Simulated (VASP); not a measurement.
# SbAs in VASP: a series of runs, part 2 of 2

VASP 6.6.1.

## 3. Single point, PBE+D3(BJ)

File INCAR:

```
PREC = Accurate ; ENCUT = 520
EDIFF = 1E-6 ; ISMEAR = 0
SIGMA = 0.05 ; LREAL = F
LASPH = T ; NELM = 100
ALGO = Normal ; ISIF = 2
LWAVE = F ; LCHARG = F
LDIPOL = T ; IDIPOL = 3
DIPOL = 0.5 0.5 0.396 ; GGA = PE
IVDW = 12 ; NBANDS = 18
```

File KPOINTS:

```
Automatic mesh
0
Gamma
  9 9 1
```

File POSCAR:

```
SbAs
1.0
    3.8235740955      0.0000000000      0.0000000000
   -1.9117870477      3.3113122999      0.0000000000
    0.0000000000      0.0000000000     20.5389605905
As Sb
2 2
Direct
    0.3333333333      0.6666666667      0.2930761890
    0.3333333333      1.6666666667      0.5730066299
    0.6666666667      0.3333333333      0.2190957999
    0.6666666667      1.3333333333      0.4990262409
```

Potentials or basis: VASP PAW PBE potentials, release 64 (As, Sb).

On the command line:

```
cat potpaw_PBE.64/As/POTCAR potpaw_PBE.64/Sb/POTCAR > POTCAR
mpirun -np 1 vasp_std > vasp.out
```

OUTCAR:

```text
PREC = Accurate
   ENCUT = 520
   EDIFF = 1E-6
   ISMEAR = 0
   LREAL = F
   LASPH = T
   NELM = 100
   ISIF = 2
   GGA = PE
   IVDW = 12
 IVDW          = 12

 ion  position               nearest neighbor table
   1  0.333  0.667  0.293-   3 2.68   3 2.68   3 2.68
   2  0.333  0.667  0.573-   4 2.68   4 2.68   4 2.68
   3  0.667  0.333  0.219-   1 2.68   1 2.68   1 2.68
   4  0.667  0.333  0.499-   2 2.68   2 2.68   2 2.68

  LATTYP: Found a hexagonal cell.
 ALAT       =     3.8235740955
 C/A-ratio  =     5.3716653784

  Lattice vectors:

 A1 = (   3.8235740955,   0.0000000000,   0.0000000000)
 A2 = (  -1.9117870477,   3.3113122999,   0.0000000000)
 A3 = (   0.0000000000,   0.0000000000,  20.5389605905)

Analysis of symmetry for initial positions (statically):
=====================================================================
 Subroutine PRICEL returns:
 Original cell was already a primitive cell.

 Routine SETGRP: Setting up the symmetry group for a
 hexagonal supercell.

 Subroutine GETGRP returns: Found  6 space group operations
 (whereof  6 operations were pure point group operations)
 out of a pool of 24 trial point group operations.

The static configuration has the point symmetry C_3v.

Analysis of symmetry for dynamics (positions and initial velocities):
=====================================================================
 Subroutine PRICEL returns:
 Original cell was already a primitive cell.

 Routine SETGRP: Setting up the symmetry group for a
 hexagonal supercell.

 Subroutine GETGRP returns: Found  6 space group operations
 (whereof  6 operations were pure point group operations)
 out of a pool of 24 trial point group operations.

The dynamic configuration has the point symmetry C_3v.

 Subroutine INISYM returns: Found  6 space group operations
 (whereof  6 operations are pure point group operations),
 and found     1 'primitive' translations

----------------------------------------------------------------------------------------

[... 110 lines left out ...]
   AEXX    =    0.0000 exact exchange contribution
   IVDW    =    12    specifies the selected vdW correction
   LEPSILON=     F    determine dielectric tensor
   LRPA    =     F    only Hartree local field effects (RPA)
 non-spin polarized calculation
 Gauss-broadening in eV      SIGMA  =   0.05
  energy-cutoff  :      520.00
  volume of cell :      260.04
 maximum number of plane-waves:      7047
   NGX = 15   NGY = 15   NGZ = 77

 number of electron      19.9999998 magnetization

 dipolmoment           0.000000      0.000000      0.042656 electrons x Angstroem

 Free energy of the ion-electron system (eV)
  ---------------------------------------------------
  ext. energy  EPLUGINS =         0.00000000
  ---------------------------------------------------
  free energy    TOTEN  =       -17.43178840 eV

  energy without entropy =      -17.43178840  energy(sigma->0) =      -17.43178840

 E-fermi :  -0.3838     XC(G=0):  -4.8025

 val. band max:       -0.6607445651   @ k =   0.0000   0.0000   0.0000
 cond. band min:       0.3763030723   @ k =   0.3333   0.0000   0.0000
 fundamental gap:      1.0370476374
 Fermi energy:        -0.3838078903

 k-point     1 :       0.0000    0.0000    0.0000
  band No.  band energies     occupation
      1     -13.4472      2.00000
      2     -13.1711      2.00000
      3      -7.7566      2.00000
      4      -7.4269      2.00000
      5      -1.8612      2.00000
      6      -1.0742      2.00000
[... 229 lines left out ...]
      5      -4.9265      2.00000
      6      -4.6493      2.00000
[... 10 lines left out ...]
     17       6.0571      0.00000
     18       7.0998      0.00000

------------------------ aborting loop because EDIFF is reached ----------------------------------------

 vacuum level on the upper side and lower side of the slab       (xc-potential included)         0.159        -0.421

 Edisp (eV)   -1.05107

 E8    (eV) :    -0.4830

  FORCE on cell =-STRESS in cart. coord.  units (eV):
  Direction    XX          YY          ZZ          XY          YZ          ZX
  --------------------------------------------------------------------------------------
  -------------------------------------------------------------------------------------
  Total      -0.00508    -0.00508    -0.30702    -0.00000    -0.00000     0.00000
  in kB      -0.03129    -0.03129    -1.89161    -0.00000    -0.00000     0.00000
  external pressure =       -0.65 kB  Pullay stress =        0.00 kB

 VOLUME and BASIS-vectors are now :
 -----------------------------------------------------------------------------
  energy-cutoff  :      520.00
  volume of cell :      260.04
      direct lattice vectors                 reciprocal lattice vectors
     3.823574096  0.000000000  0.000000000     0.261535405  0.150997537  0.000000000
    -1.911787048  3.311312300  0.000000000     0.000000000  0.301995073  0.000000000
     0.000000000  0.000000000 20.538960591     0.000000000  0.000000000  0.048687956

 POSITION                                       TOTAL-FORCE (eV/Angst)
 -----------------------------------------------------------------------------------
     -0.00000      2.20754      6.01948         0.000000     -0.000000      0.167782
     -0.00000      2.20754     11.76896         0.000000      0.000000      0.067005
      1.91179      1.10377      4.50000        -0.000000      0.000000     -0.055902
      1.91179      1.10377     10.24948        -0.000000     -0.000000     -0.178885
 -----------------------------------------------------------------------------------
    total drift:                                0.000000     -0.000000     -0.001238

  FREE ENERGIE OF THE ION-ELECTRON SYSTEM (eV)
  ---------------------------------------------------
  free  energy   TOTEN  =       -18.4828608762 eV

  energy  without entropy=      -18.4828608762  energy(sigma->0) =      -18.48286088

 vacuum level on the upper side and lower side of the slab         4.468         3.867
```

It took 1.8 min on 1 thread of Intel Xeon Platinum 8259CL at 2.50GHz (Skylake/Cascade Lake), shared host; peak memory 0.36 GiB.

Results:

| Quantity | Value |
| --- | --- |
| Free energy | -18.4829 eV |
| Largest force | 0.179 eV/Å |
| Band gap on the k mesh | 1.04 eV, indirect (least direct gap 1.49 eV) |
| Dispersion energy per atom | -0.263 eV |

Forces in eV/Å, atoms in the order of the input:
```
As   0.000  0.000  0.168
As   0.000  0.000  0.067
Sb   0.000  0.000 -0.056
Sb   0.000  0.000 -0.179
```

Levels at points of the mesh, in eV from the valence-band top:
| k point | band 7 | band 8 | band 9 | band 10 | band 11 | band 12 | band 13 | band 14 |
| --- | --- | --- | --- | --- | --- | --- | --- | --- |
| (0.00, 0.00, 0.00) | -0.28 | -0.28 | 0.00 | 0.00 | 1.49 | 1.95 | 3.06 | 3.06 |

Caveat: spin-orbit coupling is left out, which moves the levels of the heavy elements.
